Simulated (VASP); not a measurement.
# BaGa2H2 in VASP: single point with r2SCAN

Aim: the single point of BaGa2H2 with r2SCAN.

Everything below comes from runs of VASP 6.6.1. Logs are shortened: lines on timing, memory, paths and dates and some standing lists are left out, and cuts for length are marked.

### 1 The cell of the first run

The typed cell holds 5 atoms: a = 4.477 Å, b = 4.477 Å, c = 4.788 Å, α = 90.00°, β = 90.00°, γ = 60.00°.

### 2 Single point, r2SCAN, non-collinear spin, zero start, spin-orbit coupling

POSCAR reads:

```
BaGa2H2
1.0
    2.2383930000      3.8770070000      0.0000000000
   -2.2383930000      3.8770070000      0.0000000000
    0.0000000000      0.0000000000      4.7884040000
Ga H Ba
2 2 1
Direct
    0.3333000000      0.3334000000      0.4656000000
    0.6667000000      0.6666000000      0.5344000000
    0.3333000000      0.3334000000      0.1067000000
    0.6667000000      0.6666000000      0.8933000000
    0.0000000000      0.0000000000      0.0000000000
```

INCAR.step1 reads:

```
  PREC = Accurate
  ENCUT = 550
  ISMEAR = -1
  SIGMA = 0.0144
  LREAL = F
  LASPH = T
  NELM = 200
  LNONCOLLINEAR = T
  MAGMOM = 0 0 0 0 0 0 0 0 0 0 0 0 0 0 0
  LSORBIT = T
  GGA_COMPAT = F
  NBANDS = 53
  GGA = PE
  ALGO = Normal
  EDIFF = 1E-5
  LWAVE = T
  LCHARG = F
  KPAR = 4
```

INCAR.step2 reads:

```
  PREC = Accurate
  ENCUT = 550
  EDIFF = 1E-6
  ISMEAR = -1
  SIGMA = 0.0144
  LREAL = F
  LASPH = T
  NELM = 200
  ALGO = Normal
  ISIF = 2
  LWAVE = F
  LCHARG = T
  LNONCOLLINEAR = T
  MAGMOM = 0 0 0 0 0 0 0 0 0 0 0 0 0 0 0
  LORBIT = 11
  LSORBIT = T
  GGA_COMPAT = F
  LORBMOM = T
  METAGGA = R2SCAN
  LMIXTAU = T
  LVHAR = T
  NBANDS = 53
  ISTART = 1
  KPAR = 4
```

KPOINTS reads:

```
Automatic mesh
0
Gamma
  6 6 5
```

Potentials or basis: VASP PAW PBE potentials, release 64 (Ga_d, H, Ba_sv).

Started as:

```sh
> cat potpaw_PBE.64/Ga_d/POTCAR potpaw_PBE.64/H/POTCAR potpaw_PBE.64/Ba_sv/POTCAR > POTCAR
> cp INCAR.step1 INCAR
> mpirun -np 4 vasp_ncl > vasp.out
> cp INCAR.step2 INCAR
> mpirun -np 4 vasp_ncl > vasp.out
```

OUTCAR:

```text
PREC = Accurate
   ENCUT = 550
   EDIFF = 1E-6
   ISMEAR = -1
   LREAL = F
   LASPH = T
   NELM = 200
   ISIF = 2
   LNONCOLLINEAR = T
   LORBIT = 11
   LSORBIT = T
   METAGGA = R2SCAN
   ISTART = 1

 ion  position               nearest neighbor table
   1  0.333  0.333  0.466-   3 1.72   2 2.61   2 2.61   2 2.61   5 3.41   5 3.41   5 3.41   5 3.64
                             5 3.64   5 3.64
   2  0.667  0.667  0.534-   4 1.72   1 2.61   1 2.61   1 2.61   5 3.41   5 3.41   5 3.41   5 3.64
                             5 3.64   5 3.64
   3  0.333  0.333  0.107-   1 1.72   5 2.63   5 2.63   5 2.63
   4  0.667  0.667  0.893-   2 1.72   5 2.63   5 2.63   5 2.63
   5  0.000  0.000  0.000-   3 2.63   4 2.63   3 2.63   4 2.63   3 2.63   4 2.63   2 3.41   1 3.41
                             2 3.41   1 3.41   1 3.41   2 3.41   2 3.64   1 3.64   1 3.64   2 3.64

  LATTYP: Found a hexagonal cell.
 ALAT       =     4.4767830527
 C/A-ratio  =     1.0696082307

  Lattice vectors:

 A1 = (   2.2383930000,  -3.8770070000,   0.0000000000)
 A2 = (   2.2383930000,   3.8770070000,   0.0000000000)
 A3 = (   0.0000000000,   0.0000000000,   4.7884040000)

Analysis of symmetry for initial positions (statically):
=====================================================================
 Subroutine PRICEL returns:
 Original cell was already a primitive cell.

 Routine SETGRP: Setting up the symmetry group for a
 hexagonal supercell.

 Subroutine GETGRP returns: Found  4 space group operations
 (whereof  4 operations were pure point group operations)
 out of a pool of 24 trial point group operations.

The static configuration has the point symmetry C_2h.

Analysis of symmetry for dynamics (positions and initial velocities):
=====================================================================
 Subroutine PRICEL returns:
 Original cell was already a primitive cell.

 Routine SETGRP: Setting up the symmetry group for a
 hexagonal supercell.

 Subroutine GETGRP returns: Found  4 space group operations
 (whereof  4 operations were pure point group operations)
 out of a pool of 24 trial point group operations.

The dynamic configuration has the point symmetry C_2h.

Analysis of structural, dynamic, and magnetic symmetry:
=====================================================================
 Subroutine PRICEL returns:
 Original cell was already a primitive cell.

 Routine SETGRP: Setting up the symmetry group for a
 hexagonal supercell.

 Subroutine GETGRP returns: Found  4 space group operations
 (whereof  4 operations were pure point group operations)
 out of a pool of 24 trial point group operations.

The overall configuration has the point symmetry C_2h.

 Subroutine INISYM returns: Found  4 space group operations
 (whereof  4 operations are pure point group operations),
 and found     1 'primitive' translations

----------------------------------------------------------------------------------------

                                     Primitive cell

  volume of cell :      83.1101

  direct lattice vectors                    reciprocal lattice vectors
     2.238393000  3.877007000  0.000000000     0.223374537  0.128965462  0.000000000
    -2.238393000  3.877007000  0.000000000    -0.223374537  0.128965462  0.000000000
     0.000000000  0.000000000  4.788404000     0.000000000  0.000000000  0.208837851

  length of vectors
     4.476783053  4.476783053  4.788404000     0.257930755  0.257930755  0.208837851

  position of ions in fractional coordinates (direct lattice)
     0.333300000  0.333400000  0.465600000
     0.666700000  0.666600000  0.534400000
     0.333300000  0.333400000  0.106700000
     0.666700000  0.666600000  0.893300000
     0.000000000  0.000000000  0.000000000

  ion indices of the primitive-cell ions
   primitive index   ion index
                 1           1
                 2           2
                 3           3
                 4           4
[... 127 lines left out ...]

 val. band max:        3.8134433181   @ k =   0.5000   0.0000   0.0000
 cond. band min:       4.1052340054   @ k =   0.0000   0.0000   0.4000
 fundamental gap:      0.2917906873
 Fermi energy:         4.1051934824

 k-point     1 :       0.0000    0.0000    0.0000
  band No.  band energies     occupation
      1     -24.8108      1.00000
      2     -24.8108      1.00000
      3     -11.5229      1.00000
      4     -11.5229      1.00000
      5     -11.4804      1.00000
      6     -11.4804      1.00000
[... 1261 lines left out ...]
     49       9.3232      0.00000
     50       9.3232      0.00000

 [... further k-points ...]

 [bands above 50 left out]

------------------------ aborting loop because EDIFF is reached ----------------------------------------

  FORCE on cell =-STRESS in cart. coord.  units (eV):
  Direction    XX          YY          ZZ          XY          YZ          ZX
  --------------------------------------------------------------------------------------
  -------------------------------------------------------------------------------------
  Total        1.5103627      1.5101247      0.3967524     -0.0002038     -0.0001410      0.0002439
  in kB       29.1164307     29.1118424      7.6485032     -0.0039293     -0.0027181      0.0047017
  external PRESSURE =      21.9589254 kB  Pullay stress =       0.0000000 kB

 VOLUME and BASIS-vectors are now :
 -----------------------------------------------------------------------------
  energy-cutoff  :      550.00
  volume of cell :       83.11
      direct lattice vectors                 reciprocal lattice vectors
     2.238393000  3.877007000  0.000000000     0.223374537  0.128965462  0.000000000
    -2.238393000  3.877007000  0.000000000    -0.223374537  0.128965462  0.000000000
     0.000000000  0.000000000  4.788404000     0.000000000  0.000000000  0.208837851

 POSITION                                       TOTAL-FORCE (eV/Angst)
 -----------------------------------------------------------------------------------
     -0.00022      2.58480      2.22948         0.002296     -0.001326     -0.187350
      0.00022      5.16921      2.55892        -0.002296      0.001326      0.187350
     -0.00022      2.58480      0.51092         0.000578     -0.000334      0.431329
      0.00022      5.16921      4.27748        -0.000578      0.000334     -0.431329
      0.00000      0.00000      0.00000         0.000000     -0.000000      0.000000
 -----------------------------------------------------------------------------------
    total drift:                                0.000000      0.000000     -0.000000

  FREE ENERGIE OF THE ION-ELECTRON SYSTEM (eV)
  ---------------------------------------------------
  free  energy   TOTEN  =       -59.0123266585 eV

  energy  without entropy=      -59.0121029805  energy(sigma->0) =      -59.01221482

 orbital moment (x)

 # of ion     p       d       tot
 ----------------------------------------
  1        -0.000  -0.000  -0.000
  2        -0.000  -0.000  -0.000
  3         0.000   0.000   0.000
  4         0.000   0.000   0.000
  5         0.000   0.000   0.000
 ----------------------------------------
            0.000  -0.000  -0.000

 orbital moment (y)

 # of ion     p       d       tot
 ----------------------------------------
  1        -0.000  -0.000  -0.000
  2        -0.000  -0.000  -0.000
  3         0.000   0.000   0.000
  4         0.000   0.000   0.000
  5         0.000   0.000   0.000
 ----------------------------------------
            0.000  -0.000  -0.000

 orbital moment (z)

 # of ion     p       d       tot
 ----------------------------------------
  1         0.000   0.000   0.000
  2         0.000   0.000   0.000
  3        -0.000   0.000  -0.000
  4        -0.000   0.000  -0.000
  5         0.000  -0.000  -0.000
 ----------------------------------------
            0.000   0.000   0.000

 Spin-Orbit-Coupling matrix elements

 Ion:    1  E_soc:     -0.0124509
 l=   1
     0.0000000    -0.0011579    -0.0014192
    -0.0011579     0.0000000    -0.0011578
    -0.0014192    -0.0011578     0.0000000
 l=   2
     0.0000000    -0.0001675     0.0000000    -0.0001675    -0.0006580
    -0.0001675     0.0000000    -0.0004971    -0.0001683    -0.0001675
     0.0000000    -0.0004971     0.0000000    -0.0004971     0.0000000
    -0.0001675    -0.0001683    -0.0004971     0.0000000    -0.0001675
    -0.0006580    -0.0001675     0.0000000    -0.0001675     0.0000000
 l=   3
     0.0000000     0.0000000     0.0000000     0.0000000     0.0000000     0.0000000     0.0000000
     0.0000000     0.0000000     0.0000000     0.0000000     0.0000000     0.0000000     0.0000000
     0.0000000     0.0000000     0.0000000     0.0000000     0.0000000     0.0000000     0.0000000
     0.0000000     0.0000000     0.0000000     0.0000000     0.0000000     0.0000000     0.0000000
[... 69 lines left out ...]
 l=   2
     0.0000000    -0.0000553     0.0000000    -0.0000553    -0.0001899
    -0.0000553     0.0000000    -0.0001402    -0.0000655    -0.0000553
     0.0000000    -0.0001402     0.0000000    -0.0001402     0.0000000
    -0.0000553    -0.0000655    -0.0001402     0.0000000    -0.0000553
    -0.0001899    -0.0000553     0.0000000    -0.0000553     0.0000000
 l=   3
     0.0000000     0.0000000     0.0000000     0.0000000     0.0000000     0.0000000     0.0000000
     0.0000000     0.0000000     0.0000000     0.0000000     0.0000000     0.0000000     0.0000000
     0.0000000     0.0000000     0.0000000     0.0000000     0.0000000     0.0000000     0.0000000
     0.0000000     0.0000000     0.0000000     0.0000000     0.0000000     0.0000000     0.0000000
     0.0000000     0.0000000     0.0000000     0.0000000     0.0000000     0.0000000     0.0000000
     0.0000000     0.0000000     0.0000000     0.0000000     0.0000000     0.0000000     0.0000000
     0.0000000     0.0000000     0.0000000     0.0000000     0.0000000     0.0000000     0.0000000

 total charge

# of ion       s       p       d       tot
------------------------------------------
    1        0.882   0.848   9.948  11.677
    2        0.882   0.848   9.948  11.677
    3        0.548   0.008   0.000   0.556
    4        0.548   0.008   0.000   0.556
    5        2.017   5.625   0.337   7.979
--------------------------------------------------
tot          4.875   7.337  20.233  32.445

 magnetization (x)

# of ion       s       p       d       tot
------------------------------------------
    1        0.000  -0.000   0.000   0.000
    2        0.000  -0.000   0.000   0.000
    3       -0.000   0.000   0.000  -0.000
    4       -0.000   0.000   0.000  -0.000
    5        0.000  -0.000   0.000   0.000
--------------------------------------------------
tot          0.000  -0.000   0.000   0.000

 magnetization (y)

# of ion       s       p       d       tot
------------------------------------------
    1        0.000  -0.000   0.000   0.000
    2        0.000  -0.000   0.000   0.000
    3       -0.000   0.000   0.000  -0.000
    4       -0.000   0.000   0.000  -0.000
    5        0.000  -0.000   0.000   0.000
--------------------------------------------------
tot          0.000  -0.000   0.000   0.000

 magnetization (z)

# of ion       s       p       d       tot
------------------------------------------
    1        0.000   0.000   0.000   0.000
    2        0.000   0.000   0.000   0.000
    3        0.000   0.000   0.000   0.000
    4        0.000   0.000   0.000   0.000
    5        0.000   0.000   0.000   0.000
--------------------------------------------------
tot          0.000   0.000   0.000   0.000
```

Run time: 5.8 min. Hardware: 4 MPI ranks of Intel Xeon 6975P-C (Granite Rapids), shared host; peak memory 0.77 GiB.

What came out:

```yaml
Free_energy: -59.0123 eV
Pressure: 2.2 GPa
Largest_force: 0.431 eV/Å
Net_moment: 0.00 μB per cell
Valence_electrons_inside_the_program's_atomic_spheres: Ga 11.68; H 0.56; Ba 7.98
```

Forces on the atoms (eV/Å):
```
Ga   0.002 -0.001 -0.187
Ga  -0.002  0.001  0.187
H    0.001  0.000  0.431
H   -0.001  0.000 -0.431
Ba   0.000  0.000  0.000
```

Moments on the atoms (μB; x, y, z):
```
Ga  0.00 0.00 0.00
Ga  0.00 0.00 0.00
H   0.00 0.00 0.00
H   0.00 0.00 0.00
Ba  0.00 0.00 0.00
```

Caveat: the PAW data sets were made with another functional, which shifts forces and pressure a little.
